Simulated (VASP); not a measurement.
# LaCoS3 (Pm-3m) in VASP: a series of runs, part 2 of 2

VASP 6.6.1. The steps go on from the part before.

### Step 3. Relaxation of cell and atoms, LDA

This run uses another cell than the first one, of 26.20 Å³/atom, 1.521 times its volume.

INCAR

```
PREC = Accurate
ENCUT = 600
EDIFF = 1E-7
ISMEAR = -1
SIGMA = 0.02
LREAL = F
LASPH = T
NELM = 100
ALGO = Normal
ISIF = 3
LWAVE = F
LCHARG = F
GGA = CA
IBRION = 2
NSW = 100
EDIFFG = -0.01
```

KPOINTS

```
Automatic mesh
0
Gamma
  4 4 4
```

POSCAR

```
LaCoS3
1.0
    5.0787000000      0.0000000000      0.0000000000
    0.0000000000      5.0787000000      0.0000000000
    0.0000000000      0.0000000000      5.0787000000
La Co S
1 1 3
Direct
    0.0000000000      0.0000000000      0.0000000000
    0.5000000000      0.5000000000      0.5000000000
    0.5000000000      0.5000000000      0.0000000000
    0.5000000000      0.0000000000      0.5000000000
    0.0000000000      0.5000000000      0.5000000000
```

Potentials or basis: VASP PAW LDA potentials, release 64 (La, Co, S).

Run with:

```bash
cat potpaw_LDA.64/La/POTCAR potpaw_LDA.64/Co/POTCAR potpaw_LDA.64/S/POTCAR > POTCAR
mpirun -np 1 vasp_std > vasp.out
```

OUTCAR:

```text
PREC = Accurate
   ENCUT = 600
   EDIFF = 1E-7
   ISMEAR = -1
   LREAL = F
   LASPH = T
   NELM = 100
   ISIF = 3
   GGA = CA
   IBRION = 2
   NSW = 100
   EDIFFG = -0.01

 ion  position               nearest neighbor table
   1  0.000  0.000  0.000-
   2  0.500  0.500  0.500-   3 2.54   4 2.54   5 2.54   3 2.54   4 2.54   5 2.54
   3  0.500  0.500  0.000-   2 2.54   2 2.54
   4  0.500  0.000  0.500-   2 2.54   2 2.54
   5  0.000  0.500  0.500-   2 2.54   2 2.54

  LATTYP: Found a simple cubic cell.
 ALAT       =     5.0787000000

  Lattice vectors:

 A1 = (   5.0787000000,   0.0000000000,   0.0000000000)
 A2 = (   0.0000000000,   5.0787000000,   0.0000000000)
 A3 = (   0.0000000000,   0.0000000000,   5.0787000000)

Analysis of symmetry for initial positions (statically):
=====================================================================
 Subroutine PRICEL returns:
 Original cell was already a primitive cell.

 Routine SETGRP: Setting up the symmetry group for a
 simple cubic supercell.

 Subroutine GETGRP returns: Found 48 space group operations
 (whereof 48 operations were pure point group operations)
 out of a pool of 48 trial point group operations.

The static configuration has the point symmetry O_h .

Analysis of symmetry for dynamics (positions and initial velocities):
=====================================================================
 Subroutine PRICEL returns:
 Original cell was already a primitive cell.

 Routine SETGRP: Setting up the symmetry group for a
 simple cubic supercell.

 Subroutine GETGRP returns: Found 48 space group operations
 (whereof 48 operations were pure point group operations)
 out of a pool of 48 trial point group operations.

The dynamic configuration has the point symmetry O_h .

 Subroutine INISYM returns: Found 48 space group operations
 (whereof 48 operations are pure point group operations),
 and found     1 'primitive' translations

----------------------------------------------------------------------------------------

                                     Primitive cell

  volume of cell :     130.9959

  direct lattice vectors                    reciprocal lattice vectors
     5.078700000  0.000000000  0.000000000     0.196900782  0.000000000  0.000000000
     0.000000000  5.078700000  0.000000000     0.000000000  0.196900782  0.000000000
     0.000000000  0.000000000  5.078700000     0.000000000  0.000000000  0.196900782

  length of vectors
     5.078700000  5.078700000  5.078700000     0.196900782  0.196900782  0.196900782

  position of ions in fractional coordinates (direct lattice)
     0.000000000  0.000000000  0.000000000
     0.500000000  0.500000000  0.500000000
     0.500000000  0.500000000  0.000000000
     0.500000000  0.000000000  0.500000000
     0.000000000  0.500000000  0.500000000

  ion indices of the primitive-cell ions
   primitive index   ion index
                 1           1
                 2           2
                 3           3
                 4           4
                 5           5

----------------------------------------------------------------------------------------

 KPOINTS: Automatic mesh

Automatic generation of k-mesh.
 Grid dimensions read from file:
 generate k-points for:    4    4    4

 Generating k-lattice:

  Cartesian coordinates                     Fractional coordinates (reciprocal lattice)
     0.049225195  0.000000000  0.000000000     0.250000000  0.000000000  0.000000000
     0.000000000  0.049225195  0.000000000     0.000000000  0.250000000  0.000000000
     0.000000000  0.000000000  0.049225195     0.000000000  0.000000000  0.250000000

  Length of vectors
     0.049225195  0.049225195  0.049225195

  Shift w.r.t. Gamma in fractional coordinates (k-lattice)
     0.000000000  0.000000000  0.000000000

 Subroutine IBZKPT returns following result:
 ===========================================

 Found     10 irreducible k-points:

 Following reciprocal coordinates:
            Coordinates               Weight
  0.000000  0.000000  0.000000      1.000000
  0.250000  0.000000  0.000000      6.000000
  0.500000  0.000000  0.000000      3.000000
  0.250000  0.250000  0.000000     12.000000
  0.500000  0.250000  0.000000     12.000000
  0.500000  0.500000  0.000000      3.000000
  0.250000  0.250000  0.250000      8.000000
  0.500000  0.250000  0.250000     12.000000
  0.500000  0.500000  0.250000      6.000000
  0.500000  0.500000  0.500000      1.000000
   k-points           NKPTS =     10   k-points in BZ     NKDIM =     10   number of bands    NBANDS=     23
   number of dos      NEDOS =    301   number of ions     NIONS =      5
   total plane-waves  NPLWV =  74088
   dimension x,y,z NGX =    42 NGY =   42 NGZ =   42
   dimension x,y,z NGXF=    84 NGYF=   84 NGZF=   84
   ions per type =               1   1   3
   NGX,Y,Z   is equivalent  to a cutoff of  13.75, 13.75, 13.75 a.u.
   NGXF,Y,Z  is equivalent  to a cutoff of  27.50, 27.50, 27.50 a.u.
 SYSTEM =  unknown system
   PREC   = accura    normal or accurate (medium, high low for compatibility)
   ISTART =      0    job   : 0-new  1-cont  2-samecut
   ICHARG =      2    charge: 1-file 2-atom 10-const
   ISPIN  =      1    spin polarized calculation?
   LNONCOLLINEAR =      F non collinear calculations
   LSORBIT =      F    spin-orbit coupling
   LASPH  =      T    aspherical Exc in radial PAW
   ENCUT  =  600.0 eV  44.10 Ry    6.64 a.u.  10.14 10.14 10.14*2*pi/ulx,y,z
   NELM   =    100;   NELMIN=  2; NELMDL= -5     # of ELM steps
   EDIFF  = 0.1E-06   stopping-criterion for ELM
   LREAL  =      F    real-space projection
   EDIFFG = -.1E-01   stopping-criterion for IOM
   NSW    =    100    number of steps for IOM
   IBRION =      2    ionic relax: 0-MD 1-quasi-New 2-CG
   NFREE  =      1    steps in history (QN), initial steepest desc. (CG)
   ISIF   =      3    stress and relaxation
   ISYM   =      2    0-nonsym 1-usesym 2-fastsym
   POTIM  = 0.5000    time-step for ionic-motion
   TEBEG  =    0.0;   TEEND  =   0.0 temperature during run
   PSTRESS=    0.0 pullay stress
   NELECT =      38.0000    total number of electrons
   NUPDOWN=      -1.0000    fix difference up-down
   EMIN   =  10.00;   EMAX   =-10.00  energy-range for DOS
   EFERMI =   0.00;   METHOD = LEGACY
   ISMEAR =    -1;   SIGMA  =   0.02  broadening in eV -4-tet -1-fermi 0-gaus
   EFERMI_NEDOS =   21; number of points for ismear=-14 and -15
   IALGO  =     38    algorithm
   IMIX   =      4    mixing-type and parameters
     AMIX     =   0.40;   BMIX     =  1.00
     AMIX_MAG =   1.60;   BMIX_MAG =  1.00
  volume/ion in A,a.u.               =      26.20       176.80
  Fermi-wavevector in a.u.,A,eV,Ry     =   1.083719  2.047933 15.979328  1.174447
  Thomas-Fermi vector in A             =   2.219792
   LORBIT       =      0    0 simple, 1 ext, 2 COOP (PROOUT), +10 PAW based schemes
   GGA     = CA    functional components
   LHFCALC =     F    Hartree Fock is set to
   AEXX    =    0.0000 exact exchange contribution
   IVDW    =     0    specifies the selected vdW correction
   LEPSILON=     F    determine dielectric tensor
   LRPA    =     F    only Hartree local field effects (RPA)
 conjugate gradient relaxation of ions
 non-spin polarized calculation
  energy-cutoff  :      600.00
  volume of cell :      131.00
 maximum number of plane-waves:      4416
 NGX is ok and might be reduce to    42
   NGX = 21   NGY = 21   NGZ = 21

--------------------------------------- Ionic step        1  -------------------------------------------

 number of electron      38.0000007 magnetization

 Free energy of the ion-electron system (eV)
  ---------------------------------------------------
  ext. energy  EPLUGINS =         0.00000000
  ---------------------------------------------------
  free energy    TOTEN  =       -29.51099825 eV

  energy without entropy =      -29.48391789  energy(sigma->0) =      -29.49745807

 E-fermi :   3.8931     XC(G=0):  -9.5055

 val. band max:        3.8734522003   @ k =   0.5000   0.5000   0.0000
 cond. band min:       3.8936949237   @ k =   0.5000   0.2500   0.0000
 fundamental gap:      0.0202427235
 Fermi energy:         3.8930803772

 k-point     1 :       0.0000    0.0000    0.0000
  band No.  band energies     occupation
      1     -29.4992      2.00000
      2     -13.0386      2.00000
      3     -13.0386      2.00000
      4     -13.0386      2.00000
      5      -8.3141      2.00000
      6      -6.9901      2.00000
[... 324 lines left out ...]
  energy  without entropy=      -33.2600666121  energy(sigma->0) =      -33.26538221

--------------------------------------- Ionic step        3  -------------------------------------------

 number of electron      37.9999998 magnetization

 Free energy of the ion-electron system (eV)
  ---------------------------------------------------
  ext. energy  EPLUGINS =         0.00000000
  ---------------------------------------------------
  free energy    TOTEN  =       -33.49746969 eV

  energy without entropy =      -33.48319273  energy(sigma->0) =      -33.49033121

 E-fermi :   8.5601     XC(G=0): -11.3858

 val. band max:        8.5574277033   @ k =   0.2500   0.0000   0.0000
 cond. band min:       8.5640363901   @ k =   0.0000   0.0000   0.0000
 fundamental gap:      0.0066086868
 Fermi energy:         8.5600719283

 k-point     1 :       0.0000    0.0000    0.0000
  band No.  band energies     occupation
      1     -23.5490      2.00000
      2      -7.3098      2.00000
      3      -7.3098      2.00000
      4      -7.3098      2.00000
      5      -6.0496      2.00000
      6      -3.3175      2.00000
[... 281 lines left out ...]
  FREE ENERGIE OF THE ION-ELECTRON SYSTEM (eV)
  ---------------------------------------------------
  free  energy   TOTEN  =       -33.4974696870 eV

  energy  without entropy=      -33.4831927294  energy(sigma->0) =      -33.49033121

 reached required accuracy - stopping structural energy minimisation
```

CONTCAR:

```text
LaCoS3
   1.00000000000000
     4.4162680228082740    0.0000000000000000    0.0000000000000000
     0.0000000000000000    4.4162680228082740    0.0000000000000000
     0.0000000000000000    0.0000000000000000    4.4162680228082740
  La              Co              S
     1     1     3
Direct
     0.0000000000000000    0.0000000000000000    0.0000000000000000
     0.5000000000000000    0.5000000000000000    0.5000000000000000
     0.5000000000000000    0.5000000000000000    0.0000000000000000
     0.5000000000000000    0.0000000000000000    0.5000000000000000
     0.0000000000000000    0.5000000000000000    0.5000000000000000

  0.00000000E+00  0.00000000E+00  0.00000000E+00
  0.00000000E+00  0.00000000E+00  0.00000000E+00
  0.00000000E+00  0.00000000E+00  0.00000000E+00
  0.00000000E+00  0.00000000E+00  0.00000000E+00
  0.00000000E+00  0.00000000E+00  0.00000000E+00
```

Wall time 2.6 min (1 thread of Intel Xeon Platinum 8488C (Sapphire Rapids), shared host); peak memory 0.28 GiB.

Results:

```
Free energy                            : -33.4975 eV
Relaxed volume                         : 17.23 Å³/atom
Relaxed cell                           : a = 4.416 Å, b = 4.416 Å, c = 4.416 Å, α = 90.00°, β = 90.00°, γ = 90.00°
Space group after relaxing (to 0.05 Å) : Pm-3m (No. 221)
Energy gained by relaxing              : 797.3 meV/atom
Ionic steps                            : 3
Pressure after relaxing                : 0.0 GPa
Band gap on the k mesh                 : none (metal or under the smearing width)
```

The path:
| step | energy change (eV) | largest force (eV/Å) | pressure (GPa) | volume (Å³) |
| --- | --- | --- | --- | --- |
| 1 | 0.0000 | 0.0000 | -19.55 | 131.00 |
| 2 | -3.7597 | 0.0000 | 11.45 | 79.25 |
| 3 | -3.9865 | 0.0000 | -0.04 | 86.13 |

Final structure:
```cif
data_structure
_symmetry_space_group_name_H-M 'P 1'
_symmetry_Int_Tables_number 1
_cell_length_a 4.4163
_cell_length_b 4.4163
_cell_length_c 4.4163
_cell_angle_alpha 90.000
_cell_angle_beta 90.000
_cell_angle_gamma 90.000
_cell_volume 86.13
loop_
_atom_site_label
_atom_site_type_symbol
_atom_site_fract_x
_atom_site_fract_y
_atom_site_fract_z
_atom_site_occupancy
La1 La 0.00000 0.00000 0.00000 1
Co1 Co 0.50000 0.50000 0.50000 1
S1 S 0.50000 0.50000 0.00000 1
S2 S 0.50000 0.00000 0.50000 1
S3 S 0.00000 0.50000 0.50000 1
```

Caveat: the volume moved by over 15 % at a fixed basis, so the end points are rough; the run has no spin polarisation.
